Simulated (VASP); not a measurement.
Level of theory: r2SCAN meta-GGA, VASP's PBE PAW potentials (set 64) (plane waves; VASP). For the first row: Run with 400 eV cut-off, 13×13×13 Γ-centred mesh, tetrahedra with Blöchl corrections, potentials In_d Pd.

```json
[
 {"system": "PdIn (CsCl type)", "energy (eV/atom)": "-23.3220"},
 {"system": "In (bct)", "energy (eV/atom)": "-22.5729"},
 {"system": "Pd (fcc)", "energy (eV/atom)": "-22.9475"}
]
```

The references are the elements' solids at the same level; no temperature or zero-point terms are added.

**Question.** What is the formation energy per atom of PdIn?

**Answer.** The references average (1×(-22.5729) + 1×(-22.9475))/2 = -22.7602 eV, so the formation energy is -23.3220 − (-22.7602) = -0.562 eV/atom.
